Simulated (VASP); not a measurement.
Consider the following.

```xyz
2
Lattice="0.0000 2.2053 2.2053 2.2053 0.0000 2.2053 2.2053 2.2053 0.0000" Properties=species:S:1:pos:R:3 pbc="T T T"
Nb     0.0000     0.0000     0.0000
N      2.2053     2.2053     2.2053
```

The numbers are results of r2SCAN meta-GGA, VASP's PBE PAW potentials (set 64) (plane waves; VASP), not measurements. Run with 520 eV cut-off, 16×16×16 Γ-centred mesh, tetrahedra with Blöchl corrections, potentials Nb_sv N.

Q: The job: NbN (relaxed from the rock salt structure, space group Fm-3m), 2 atoms, r2SCAN, static run, 520 eV, 16×16×16 Γ-centred mesh. Roughly how much core time does it take on a busy server core?

A: About 80 core-seconds (one run on a shared machine, a rough figure). It had 145 irreducible k-points, 13 bands, up to 604 plane waves and 21 electronic steps.

The structure was generated: NbN was put into the rock salt type (Fm-3m), which need not be its known phase. It was relaxed first, which changed the volume by -34 %.
